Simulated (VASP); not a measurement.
The cell holds one Ni$_{3}$Si (L1_2) (111) slab, with vacuum along c, ions free to move until forces fall under 0.03 eV/Å, no reconstruction beyond this cell, dipole correction on.

```
CELL_PARAMETERS angstrom
      4.95801     0.00000     0.00000
     -2.47901     4.29377     0.00000
      0.00000     0.00000    25.10275
ATOMIC_POSITIONS crystal
  Si 0.33333 0.66667 0.33956
  Si 0.66667 0.33333 0.41842
  Si 0.00000 0.00000 0.50000
  Si 0.33333 0.66667 0.58158
  Si 0.66667 0.33333 0.66044
  Ni 0.83208 0.16792 0.33908
  Ni 0.83208 0.66416 0.33908
  Ni 0.33584 0.16792 0.33908
  Ni 0.16646 0.83354 0.41921
  Ni 0.16646 0.33291 0.41921
  Ni 0.66709 0.83354 0.41921
  Ni 0.50000 0.50000 0.50000
  Ni 0.50000 0.00000 0.50000
  Ni 0.00000 0.50000 0.50000
  Ni 0.83354 0.16646 0.58079
  Ni 0.83354 0.66709 0.58079
  Ni 0.33291 0.16646 0.58079
  Ni 0.16792 0.83208 0.66092
  Ni 0.16792 0.33584 0.66092
  Ni 0.66416 0.83208 0.66092
```

Level of theory: PBE GGA, VASP's PBE PAW potentials (set 64) (plane waves; VASP). Numerical set-up: 400 eV cut-off, 7×7×1 Γ-centred mesh, first-order Methfessel-Paxton smearing of 0.10 eV, potentials Si Ni.

Slab and bulk use different k-meshes, so the surface energy is good to a few per cent at best.

Q: Predict its surface energy, work function, band gap (on the k-mesh).

A: 
- surface energy: 118 meV/Å²
- work function: 4.96 eV
- band gap (on the k-mesh): none (metal, semimetal or under 0.01 eV)

The cell is a thin slab with vacuum, built from Ni3Si (L1_2): (111) face. The run is not spin-polarised, so no magnetic state was tried.
